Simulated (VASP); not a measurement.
# CuI: band edges against strain on one scale

CuI, interface, 32 atoms in the cell. PBE, strained superlattice; PAW potentials I, Cu (PBE set).

Units of each material: 4; Strain of each half: 0.01.

## Input

INCAR.step1:
```
  PREC = Accurate
  ENCUT = 450
  EDIFF = 1E-7
  ISMEAR = 0
  SIGMA = 0.05
  ALGO = Normal
  LREAL = F
  LASPH = T
  NELM = 100
  LWAVE = F
  LCHARG = F
  IBRION = 2
  NSW = 30
  ISIF = 3
  EDIFFG = -0.005
  KPAR = 4
```

INCAR.step2:
```
  PREC = Accurate
  ENCUT = 370
  EDIFF = 1E-6
  ISMEAR = 0
  SIGMA = 0.05
  ALGO = Normal
  LREAL = F
  LASPH = T
  NELM = 100
  LWAVE = F
  LCHARG = F
  LVHAR = T
  KPAR = 4
```

INCAR.step4, as INCAR.step2 but for:
```
+ NCORE = 1
```

KPOINTS.step1:
```
k-points
0
Gamma
  6 6 6
```

KPOINTS.step2:
```
k-points
0
Gamma
  4 5 5
```

KPOINTS.step4:
```
k-points
0
Gamma
  4 5 1
```

POSCAR.step1:
```
CuI
1.0
    0.0000000000      3.0315000000      3.0315000000
    3.0315000000      0.0000000000      3.0315000000
    3.0315000000      3.0315000000      0.0000000000
I Cu
1 1
Direct
    0.0000000000      0.0000000000      0.0000000000
    0.2500000000      0.2500000000      0.2500000000
```

POSCAR.step2:
```
CuI
1.0
    6.0739697955      0.0000000000      0.0000000000
    0.0000000000      4.2949452311      0.0000000000
    0.0000000000      0.0000000000      4.2519957788
I Cu
2 2
Direct
    0.0000000000      0.0000000000      0.0000000000
    0.5000000000      0.5000000000      0.5000000000
    0.7500000000      0.5000000000      0.0000000000
    0.2500000000      0.0000000000      0.5000000000
```

POSCAR.step3:
```
CuI
1.0
    6.0739697955      0.0000000000      0.0000000000
    0.0000000000      4.2949452311      0.0000000000
    0.0000000000      0.0000000000      4.3378946834
I Cu
2 2
Direct
    0.0000000000      0.0000000000      0.0000000000
    0.5000000000      0.5000000000      0.5000000000
    0.7500000000      0.5000000000      0.0000000000
    0.2500000000      0.0000000000      0.5000000000
```

POSCAR.step4:
```
CuI
1.0
    6.0739697955      0.0000000000      0.0000000000
    0.0000000000      4.2949452311      0.0000000000
    0.0000000000      0.0000000000     34.3595618488
I Cu
16 16
Direct
    0.0000000000      0.0000000000      0.0000000000
    0.5000000000      0.5000000000      0.0618750000
    0.0000000000      0.0000000000      0.1237500000
    0.5000000000      0.5000000000      0.1856250000
    0.0000000000      0.0000000000      0.2475000000
    0.5000000000      0.5000000000      0.3093750000
    0.0000000000      0.0000000000      0.3712500000
    0.5000000000      0.5000000000      0.4331250000
    0.0000000000      0.0000000000      0.4950000000
    0.5000000000      0.5000000000      0.5581250000
    0.0000000000      0.0000000000      0.6212500000
    0.5000000000      0.5000000000      0.6843750000
    0.0000000000      0.0000000000      0.7475000000
    0.5000000000      0.5000000000      0.8106250000
    0.0000000000      0.0000000000      0.8737500000
    0.5000000000      0.5000000000      0.9368750000
    0.7500000000      0.5000000000      0.0000000000
    0.2500000000      0.0000000000      0.0618750000
    0.7500000000      0.5000000000      0.1237500000
    0.2500000000      0.0000000000      0.1856250000
    0.7500000000      0.5000000000      0.2475000000
    0.2500000000      0.0000000000      0.3093750000
    0.7500000000      0.5000000000      0.3712500000
    0.2500000000      0.0000000000      0.4331250000
    0.7500000000      0.5000000000      0.4950000000
    0.2500000000      0.0000000000      0.5581250000
    0.7500000000      0.5000000000      0.6212500000
    0.2500000000      0.0000000000      0.6843750000
    0.7500000000      0.5000000000      0.7475000000
    0.2500000000      0.0000000000      0.8106250000
    0.7500000000      0.5000000000      0.8737500000
    0.2500000000      0.0000000000      0.9368750000
```

Commands (each step's output is kept before the next begins):
```
cat potpaw_PBE.64/I/POTCAR potpaw_PBE.64/Cu/POTCAR > POTCAR
cp INCAR.step1 INCAR
cp KPOINTS.step1 KPOINTS
cp POSCAR.step1 POSCAR
mpirun -np 4 vasp_std > vasp.out
rm WAVECAR CHG
cp INCAR.step2 INCAR
cp KPOINTS.step2 KPOINTS
cp POSCAR.step2 POSCAR
mpirun -np 4 vasp_std > vasp.out
rm WAVECAR CHG
cp POSCAR.step3 POSCAR
mpirun -np 4 vasp_std > vasp.out
rm WAVECAR CHG
cp INCAR.step4 INCAR
cp KPOINTS.step4 KPOINTS
cp POSCAR.step4 POSCAR
mpirun -np 4 vasp_std > vasp.out
```

## Result

- Valence top per relative strain along the stack (eV): -0.44
- Conduction bottom per relative strain (eV): -2.74
- Valence top by core potentials (eV): -0.43

Limits: the edges are the highest filled and the lowest empty level on the mesh run, without spin-orbit coupling; the atoms keep their relative places in the strained layers; where strain splits an edge, another branch can lead in the pressed half than in the stretched one.

VASP 6.6.1 took 638 s on 4 cores (Intel Xeon 6975P-C (Granite Rapids)), a shared host.
